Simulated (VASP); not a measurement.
# A slab model of Ti2CS2 MXene bilayer, AB, part 2 of 4

How does Ti2CS2 MXene bilayer, AB behave as a surface?

VASP 6.6.1; PBE with D3(BJ), no spin polarisation; plane waves and PAW (S, Ti, C).

So far. Step 2 (Relaxing the slab): The run ended after 12 ionic steps, 0.651 eV below its first step, once forces and stress met EDIFFG = -0.02.

## Step 3: Vacuum level and density of states

A static run writes the electrostatic potential without exchange and correlation (LVHAR), which is flat in the vacuum and gives the level to count from. The dipole correction cancels the field that unlike faces would set up across the vacuum.

Contents of INCAR:

```
SYSTEM = Ti2CS2
PREC = Normal
ENCUT = 520
EDIFF = 1E-06
NELM = 120
ISMEAR = -1
SIGMA = 0.05
LREAL = .FALSE.
ALGO = Fast
GGA = PE
IVDW = 12
NBANDS = 48
LASPH = .TRUE.
LORBIT = 11
LWAVE = .FALSE.
LCHARG = .TRUE.
IDIPOL = 3
LDIPOL = .TRUE.
DIPOL = 0.5 0.5 0.5
LVHAR = .TRUE.
LVACPOTAV = .TRUE.
LELF = .TRUE.
NEDOS = 1500
```

Contents of POSCAR:

```
Ti2CS2
1.0
    3.1570669906      0.0000000000      0.0000000000
   -1.5785334953      2.7341002152      0.0000000000
    0.0000000000      0.0000000000     32.8169840333
S Ti C
4 4 2
Direct
    0.3333333333      0.6666666667      0.2799699662
    0.6666666667      0.3333333333      0.4482232350
    0.6666666667      0.3333333333      0.5517767650
    0.0000000000      0.0000000000      0.7200300338
    0.6666666667      0.3333333333      0.3273459596
    0.3333333333      0.6666666667      0.4010649767
    0.0000000000      0.0000000000      0.5989350233
    0.6666666667      0.3333333333      0.6726540404
    0.0000000000      0.0000000000      0.3641160891
    0.3333333333      0.6666666667      0.6358839109
```

Contents of KPOINTS:

```
Automatic mesh
0
Gamma
12 12 1
0 0 0
```

The projector-augmented-wave data sets are S, Ti and C (PBE family, release 64).

Run with:

```sh
$ mpirun -np 4 vasp_std
```

The log of the run:

```text
[banner, memory and clock lines left out]
running    4 mpi-ranks, on    1 nodes
 distrk:  each k-point on    4 cores,    1 groups
 distr:  one band on    1 cores,    4 groups

 POSCAR found type information on POSCAR S TiC
 POSCAR found :  3 types and      10 ions
 LDA part: xc-table for (Slater+PW92), standard interpolation
 POSCAR, INCAR and KPOINTS ok, starting setup
 FFT: planning ... GRIDC
 FFT: planning ... GRID_SOFT
 FFT: planning ... GRID
 WAVECAR not read
 entering main loop
       N       E                     dE             d eps       ncg     rms          rms(c)
DAV:   1     0.408322026289E+03    0.40832E+03   -0.16590E+04  1832   0.826E+02
DAV:   2    -0.100552551483E+02   -0.41838E+03   -0.37501E+03  2016   0.197E+02
DAV:   3    -0.897484258565E+02   -0.79693E+02   -0.74746E+02  2456   0.921E+01
DAV:   4    -0.935859296661E+02   -0.38375E+01   -0.38118E+01  2176   0.231E+01
DAV:   5    -0.936871024293E+02   -0.10117E+00   -0.10111E+00  2416   0.393E+00    0.435E+01
RMM:   6    -0.794613436330E+02    0.14226E+02   -0.42378E+01  1939   0.229E+01    0.150E+01
RMM:   7    -0.786156387348E+02    0.84570E+00   -0.72222E+00  1912   0.956E+00    0.180E+01
RMM:   8    -0.760192563522E+02    0.25964E+01   -0.37037E+00  1968   0.755E+00    0.211E+00
RMM:   9    -0.760873240329E+02   -0.68068E-01   -0.73536E-01  2176   0.251E+00    0.138E+00
RMM:  10    -0.760205604374E+02    0.66764E-01   -0.11556E-01  2054   0.142E+00    0.846E-01
RMM:  11    -0.760062808295E+02    0.14280E-01   -0.50456E-02  2140   0.801E-01    0.522E-01
RMM:  12    -0.760059043005E+02    0.37653E-03   -0.16818E-02  2156   0.455E-01    0.282E-01
RMM:  13    -0.760039874533E+02    0.19168E-02   -0.30488E-03  2216   0.218E-01    0.209E-01
RMM:  14    -0.760052461436E+02   -0.12587E-02   -0.56978E-03  2081   0.187E-01    0.206E-01
RMM:  15    -0.760042699508E+02    0.97619E-03   -0.18969E-03  2092   0.140E-01    0.398E-02
RMM:  16    -0.760044137305E+02   -0.14378E-03   -0.33785E-04  2351   0.587E-02    0.324E-02
RMM:  17    -0.760050486648E+02   -0.63493E-03   -0.24831E-04  2133   0.421E-02    0.560E-02
RMM:  18    -0.760051857982E+02   -0.13713E-03   -0.60459E-05  2085   0.239E-02    0.293E-02
RMM:  19    -0.760053376850E+02   -0.15189E-03   -0.43547E-05  2154   0.182E-02    0.159E-02
RMM:  20    -0.760054749779E+02   -0.13729E-03   -0.18155E-05  2183   0.131E-02    0.981E-03
RMM:  21    -0.760054844917E+02   -0.95138E-05   -0.34088E-06  1955   0.688E-03    0.527E-03
RMM:  22    -0.760055126259E+02   -0.28134E-04   -0.14797E-06  1630   0.357E-03    0.284E-03
RMM:  23    -0.760055274991E+02   -0.14873E-04   -0.52894E-07  1580   0.194E-03    0.332E-03
RMM:  24    -0.760055296062E+02   -0.21072E-05   -0.15841E-07  1269   0.120E-03    0.142E-03
RMM:  25    -0.760055322225E+02   -0.26163E-05   -0.89414E-08  1147   0.891E-04    0.410E-04
RMM:  26    -0.760055324168E+02   -0.19431E-06   -0.21687E-08   808   0.655E-04
|                                                                             |
|           W    W    AA    RRRRR   N    N  II  N    N   GGGG   !!!           |
|           W    W   A  A   R    R  NN   N  II  NN   N  G    G  !!!           |
|           W    W  A    A  R    R  N N  N  II  N N  N  G       !!!           |
|           W WW W  AAAAAA  RRRRR   N  N N  II  N  N N  G  GGG   !            |
|           WW  WW  A    A  R   R   N   NN  II  N   NN  G    G                |
|           W    W  A    A  R    R  N    N  II  N    N   GGGG   !!!           |
|                                                                             |
|     Did not find any points to average over, which means that no vacuum     |
|     field-free region was found. Please increase the size of  your cell     |
|     in the dimension of the dipole correction to obtain accurate            |
|     workfunction values.                                                    |
|                                                                             |

   1 F= -.79769788E+02 E0= -.79762745E+02  d E =-.140866E-01
```

Elapsed: 82 s, on 4 MPI ranks of AMD EPYC 7R43, shared host; peak memory 0.81 GiB; 5.4 min of CPU time.

OUTCAR, selected parts (step 3):

```text
  LATTYP: Found a hexagonal cell.
 ALAT       =     3.1570669906
 C/A-ratio  =    10.3947696172

 Found     19 irreducible k-points:

   k-points           NKPTS =     19   k-points in BZ     NKDIM =     19   number of bands    NBANDS=     48

   ENCUT  =  520.0 eV  38.22 Ry    6.18 a.u.   5.87  5.87 61.02*2*pi/ulx,y,z

   NELECT =      48.0000    total number of electrons

 E-fermi :  -0.6792

 k-point     1 :       0.0000    0.0000    0.0000
  band No.  band energies     occupation
    ...
     16      -1.4005      2.00000
     17      -1.4005      2.00000
     18      -1.3861      2.00000
     19      -1.3861      2.00000
     20      -1.1473      1.99983
     21       0.1648      0.00000
     22       0.1648      0.00000
     23       0.1658      0.00000
     24       0.1658      0.00000
     25       0.2232      0.00000
    ...

 k-point     2 :       0.0833    0.0000    0.0000
  band No.  band energies     occupation
    ...
     16      -1.9803      2.00000
     17      -1.4185      2.00000
     18      -1.4022      2.00000
     19      -1.3191      1.99999
     20      -0.9340      1.98784
     21      -0.5610      0.17202
     22      -0.5273      0.09154
     23      -0.2827      0.00072
     24      -0.2697      0.00055
     25       0.1392      0.00000
    ...

 Edisp (eV)   -3.76426

  Total      -0.02987    -0.02987    -0.41476    -0.00000     0.00000     0.00000
  in kB      -0.16897    -0.16897    -2.34591    -0.00000     0.00000     0.00000
  external pressure =       -0.89 kB  Pullay stress =        0.00 kB

  energy-cutoff  :      520.00
  volume of cell :      283.27
      direct lattice vectors                 reciprocal lattice vectors
     3.157066991  0.000000000  0.000000000     0.316749693  0.182875521  0.000000000
    -1.578533495  2.734100215  0.000000000     0.000000000  0.365751041  0.000000000
     0.000000000  0.000000000 32.816984033     0.000000000  0.000000000  0.030472026

 POSITION                                       TOTAL-FORCE (eV/Angst)
 -----------------------------------------------------------------------------------
     -0.00000      1.82273      9.18777        -0.000000     -0.000000     -0.004117
      1.57853      0.91137     14.70933        -0.000000     -0.000000      0.011613
      1.57853      0.91137     18.10765         0.000000      0.000000     -0.011613
      0.00000      0.00000     23.62921         0.000000     -0.000000      0.004117
      1.57853      0.91137     10.74251        -0.000000     -0.000000      0.016232
     -0.00000      1.82273     13.16174         0.000000     -0.000000      0.007055
      0.00000      0.00000     19.65524         0.000000     -0.000000     -0.007055
      1.57853      0.91137     22.07448         0.000000     -0.000000     -0.016232
      0.00000      0.00000     11.94919         0.000000     -0.000000      0.017997
     -0.00000      1.82273     20.86779        -0.000000     -0.000000     -0.017997
 -----------------------------------------------------------------------------------
    total drift:                               -0.000000      0.000000      0.000000

  FREE ENERGIE OF THE ION-ELECTRON SYSTEM (eV)
  ---------------------------------------------------
  free  energy   TOTEN  =       -79.7697878171 eV

  energy  without entropy=      -79.7557011897  energy(sigma->0) =      -79.76274450

 vacuum level on the upper side and lower side of the slab         5.405         5.405

 total charge
# of ion       s       p       d       tot
------------------------------------------
    1        1.369   2.346   0.000   3.716
    2        1.370   2.349   0.000   3.720
    3        1.370   2.349   0.000   3.720
    4        1.369   2.346   0.000   3.716
    5        0.485   0.870   2.653   4.007
    6        0.485   0.870   2.655   4.010
    7        0.485   0.870   2.655   4.010
    8        0.485   0.870   2.653   4.007
    9        0.896   1.477   0.000   2.373
   10        0.896   1.477   0.000   2.373
--------------------------------------------------
tot          9.210  15.826  10.616  35.653

[... 4 parts as in an earlier step ...]

[... 7 further parts left out ...]
```

Numbers from this step:

| Quantity | Value |
| --- | --- |
| electronic cycles | 26 |
| free energy (TOTEN) | -79.7698 eV |
| energy at zero smearing | -79.7627 eV |
| Fermi energy | -0.6792 eV |
| DOS at the Fermi level | 1.586 states/eV/cell |
| vacuum levels | 5.405, 5.405 eV |
| work functions of the upper and lower face | 6.084, 6.084 eV |

The density of states has structure finer than the step of the table below, so its rows give means over 1 eV, whole bins alone (the curve runs from -12.0 to 7.94 eV). Peaks (eV: height): total -3.7: 13.8, -2.5: 13.3, 2.5: 11.4, 3.1: 19.7; S s -11.6: 6.10; S p -3.7: 3.02, -2.6: 2.48, -2.1: 3.13, -1.2: 3.58; Ti s -5.1: 0.418, -4.6: 0.686, -4.2: 0.686, -3.8: 0.642; Ti p -9.6: 0.697, -3.7: 2.11, -2.7: 0.973, 5.7: 0.806.

Means over bins of 0.068 eV. The density of states by energy, zero at the Fermi level; means over each step; 7 of 8 lines; values in states/eV/cell:

```
energy (eV)   total      S s      S p     Ti s    Ti p     Ti d      C s
        -11    1.24    0.764  0.00793   0.0283  0.0512   0.0774   0.0463
        -10    3.49    0.102  0.00555    0.287   0.379    0.443     1.46
         -9   0.379  0.00177   2.7e-4  0.00720  0.0433   0.0696    0.172
         -8       0        0        0        0       0        0        0
         -7       0        0        0        0       0        0        0
         -6  0.0387   8.7e-5  0.00798  0.00801  9.6e-5  0.00722   1.2e-5
         -5    2.67   0.0255    0.603    0.414  0.0882    0.476  0.00752
         -4    7.65   0.0830     1.80    0.529   0.761     1.44   0.0296
         -3    7.56   0.0587     1.65    0.148   0.667     2.32   0.0159
         -2    9.87   0.0930     2.46    0.104   0.673     3.21   0.0118
         -1    6.56   0.0599     2.31   0.0539   0.476     1.78   0.0102
          0    3.07   0.0105    0.750   0.0139   0.185     1.28  0.00291
          1    3.21  0.00492    0.381   0.0143  0.0629     2.12  0.00231
          2    7.50   0.0177    0.388   0.0320  0.0584     6.01  0.00521
          3    13.5   0.0528     1.10    0.106   0.130     10.4  0.00200
          4    4.25   0.0304    0.315    0.129   0.136     2.73   0.0297
          5    6.01   0.0706    0.349    0.138   0.305     3.71    0.179
          6    4.62   0.0577    0.317   0.0409   0.314     2.16   0.0164
          7    1.69   0.0124   0.0388   0.0285   0.110    0.107   0.0399
```

The planar average of the electrostatic potential oscillates, so the rows of the table below give means over windows of 1 Å about each position, cut where the curve ends. Its maxima inside the range that stand out by 2 % of the span (Å: eV): 10.1: -2.88, 11.3: -3.56, 12.6: -3.52, 13.8: -2.99, 16.4: 5.52, 19.0: -2.99, 20.2: -3.52, 21.5: -3.56, 22.7: -2.88. Its minima: 9.2: -13.9, 10.8: -4.15, 11.7: -6.54, 13.2: -4.16, 14.7: -14.0, 18.1: -14.0, 19.7: -4.16, 21.1: -6.54, 22.0: -4.15, 23.6: -13.9.

Zero at the Fermi level. The planar average of the electrostatic potential by height; means over each step:

```
height (Å)  planar average of the electrostatic potential (eV)
         0                                                6.09
         1                                                6.09
         2                                                6.09
         3                                                6.09
         4                                                6.08
         5                                                6.08
         6                                                6.08
         7                                                6.01
         8                                                4.32
         9                                               -9.73
        10                                               -4.93
        11                                               -3.97
        12                                               -6.03
        13                                               -3.88
        14                                               -5.87
        15                                               -8.46
        16                                                4.63
        17                                                3.63
        18                                               -10.6
        19                                               -4.49
        20                                               -4.09
        21                                               -5.91
        22                                               -3.83
        23                                               -6.56
        24                                               -7.16
        25                                                5.11
        26                                                6.04
        27                                                6.08
        28                                                6.08
        29                                                6.08
        30                                                6.09
        31                                                6.09
        32                                                6.09
```

Density of states in the PAW spheres, an atom over height of the layer and energy from the Fermi level.

Ten even steps from '0' (0.00 states/eV) to '9' (1.46 states/eV), each cell a mean:
```
0303003030
0101001010
2202222022
2303223032
5414554145
4414444144
5525445255
3959449593
3847337483
2314224132
2413223142
3525335253
2313333132
1212222121
0101001010
0000000000
0000000000
0000000000
0000000000
0000000000
0000000000
0000000000
```
Columns: height of the layer (Å) from 9.2 to 23.6 (not evenly spaced); rows upwards: energy from the Fermi level (eV) from -7.9 to 0.5.

ELF in the ca plane at fractional y = 0.000, with atoms of S and Ti and C within 0.2 Å of it. It is the smooth field of the valence electrons, not physical close to the nuclei.

Ten even steps from '0' (0.00) to '9' (0.85), each cell a mean:
```
00000000000000001111489548852111000000012210
00000100000001344432268998622345431000245542
00000000000025788863125775212688874102688875
00000000000147999984101331004899996103899986
00000000000136899974102443103799985103789986
00000000000013567752137887412577753001467763
00000000000000122321379889741232210000123421
00000000000000000011588328952100000000001100
```
Columns run along c (16.0 Å, from fractional 0.10 to 0.59 of the cell), rows up along a (3.2 Å). Atoms in or near the plane, at fractional coordinates: C at (0.36, 0.00).

Electrostatic potential energy in the ca plane at fractional y = 0.000, with atoms of S and Ti and C within 0.2 Å of it. With pseudopotentials it is smooth inside the atoms' cores, unlike the true potential.

Values in eV, 5 rows by 16 columns, each cell a mean:
```
-15   1   3   4   5   4  -4 -12  -6   0  -8 -43  -7   5   5   5
 -3  -4  -2   2   5   1  -3  -5  -2  -4  -4  -4   3   5   5   5
 -4  -6  -5   1   4  -1  -3  -1  -1  -6  -5   2   4   5   5   5
 -4  -2   0   3   5   2  -3  -8  -3  -2  -4 -16   1   5   5   5
-19   2   3   4   5   4  -4 -14  -6   1 -11 -47 -11   5   5   5
```
Columns run along c (16.0 Å, from fractional 0.37 to 0.86 of the cell; values clipped at the 3rd and 97th percentile), rows up along a (3.2 Å). Atoms in or near the plane, at fractional coordinates: S at (0.72, 0.00), Ti at (0.60, 0.00).

Valence density in the ca plane at fractional y = 0.000, with atoms of S and Ti and C within 0.2 Å of it. It is the smooth field of the valence electrons, not physical close to the nuclei.

Ten even steps from '0' (0.0 e/Å³) to '9' (1.6 e/Å³), each cell a mean:
```
00000000000000000000125997310000000000000112
00000000000000001111113554210111100000001111
00000000000000112221111221111122210000012221
00000000000000124432111111111234320000123321
00000000000000123321111111111233310000013321
00000000000000011211112332111112110000011221
00000000000000000000124786210000000000001112
00000000000000000000126998310000000000000012
```
Columns run along c (16.0 Å, from fractional 0.10 to 0.59 of the cell), rows up along a (3.2 Å). Atoms in or near the plane, at fractional coordinates: C at (0.36, 0.00).

The map of layer states is cut here 0.5 eV above the Fermi level, so it leaves out the states above that.

The vacuum level lies 6.08 eV above the Fermi level at the upper face; both faces agree, as the slab has next to no dipole.

The program found no field-free point at its default tolerance, but its printed level agrees with the flat part of the planar average.

On this mesh the fine structure of the density of states is sampling noise, and high empty states may be cut by the number of bands.

(Continued in part 3 of 4.)

[Lines on the potential files, build, host, timing and source positions are cut from VASP's logs without a mark.]

[Logs are printed without paths, hosts, clocks, repeated set-up lines and the standing remarks that a program may print on its own settings, such as how far it seeks lower states.]

[Hosts, paths, dates, database ids (printed as entryN), source tags and the programs' standing remarks are cut or masked in the printed files.]

[In band tables of VASP the shares of atoms and orbitals are scaled to a sum of 1 inside the atoms' spheres.]

[Runs that stopped without an error message from VASP are left out.]
